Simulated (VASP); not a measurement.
Calculation: AM05 GGA, VASP's PBE PAW potentials (set 64) (plane waves; VASP).

A VASP calculation is set up with these files.

**INCAR**
```
SYSTEM=Mg2Ge
PREC=Accurate; ENCUT=520; LREAL=F
LASPH=T
EDIFF=1E-6; NELM=100; ALGO=Normal
LMAXMIX=4
ISMEAR=0; SIGMA=0.05
GGA=AM
IBRION=2; NSW=60; ISIF=3
EDIFFG=-0.02
LWAVE=F; LCHARG=F
```

**POSCAR**
```
Mg2Ge
1.0
  0.0000000000   3.1831267576   3.1831267576
  3.1831267576   0.0000000000   3.1831267576
  3.1831267576   3.1831267576   0.0000000000
Mg Ge
2 1
direct
  0.2500000000   0.2500000000   0.2500000000
  0.7500000000   0.7500000000   0.7500000000
  1.0000000000   1.0000000000   1.0000000000
```

**KPOINTS**
```
Automatic mesh
0
Gamma
6 6 6
0 0 0
```

POTCAR, in this order: Mg Ge_d (PBE.64 set). Program: vasp_std.

Output of the run:

OSZICAR:
```
       N       E                     dE             d eps       ncg     rms          rms(c)
DAV:   1     0.802802520355E+02    0.80280E+02   -0.89595E+03   416   0.232E+03
DAV:   2     0.105474639152E+01   -0.79226E+02   -0.77062E+02   421   0.419E+02
DAV:   3    -0.888634696107E+01   -0.99411E+01   -0.96700E+01   526   0.100E+02
DAV:   4    -0.917209630882E+01   -0.28575E+00   -0.28565E+00   471   0.178E+01
DAV:   5    -0.917821736515E+01   -0.61211E-02   -0.61208E-02   542   0.288E+00    0.330E+00
DAV:   6    -0.875378509230E+01    0.42443E+00   -0.55608E-01   521   0.393E+00    0.171E+00
DAV:   7    -0.866156667120E+01    0.92218E-01   -0.29447E-01   506   0.388E+00    0.515E-01
DAV:   8    -0.866124677581E+01    0.31990E-03   -0.19749E-02   506   0.232E+00    0.117E-01
DAV:   9    -0.866111499721E+01    0.13178E-03   -0.24394E-03   506   0.810E-01    0.428E-02
DAV:  10    -0.866114158325E+01   -0.26586E-04   -0.40996E-04   441   0.123E-01    0.195E-02
DAV:  11    -0.866114613347E+01   -0.45502E-05   -0.53558E-05   466   0.724E-02    0.947E-03
DAV:  12    -0.866114305246E+01    0.30810E-05   -0.17694E-05   516   0.385E-02    0.169E-03
DAV:  13    -0.866114310954E+01   -0.57085E-07   -0.83225E-07   381   0.756E-03
   1 F= -.86611431E+01 E0= -.86608896E+01  d E =-.866114E+01
```

File OUTCAR:
```
------------------------ aborting loop because EDIFF is reached ----------------------------------------
  FORCE on cell =-STRESS in cart. coord.  units (eV):
  Direction    XX          YY          ZZ          XY          YZ          ZX
  --------------------------------------------------------------------------------------
  Total       -0.0212860     -0.0212860     -0.0212860      0.0000000      0.0000000      0.0000000
  in kB       -0.5287031     -0.5287031     -0.5287031      0.0000000      0.0000000      0.0000000
  external PRESSURE =      -0.5287031 kB  Pullay stress =       0.0000000 kB
  volume of cell :       64.50
      direct lattice vectors                 reciprocal lattice vectors
     0.000000000  3.183126758  3.183126758    -0.157078256  0.157078256  0.157078256
     3.183126758  0.000000000  3.183126758     0.157078256 -0.157078256  0.157078256
     3.183126758  3.183126758  0.000000000     0.157078256  0.157078256 -0.157078256
  FREE ENERGIE OF THE ION-ELECTRON SYSTEM (eV)
  ---------------------------------------------------
  free  energy   TOTEN  =        -8.6611431095 eV

  energy  without entropy=       -8.6606361276  energy(sigma->0) =       -8.66088962

 reached required accuracy - stopping structural energy minimisation
```
(Selected blocks of OUTCAR.)

The compound is Mg2Ge in the antifluorite structure. It was relaxed first. The start is the result of an earlier pass.
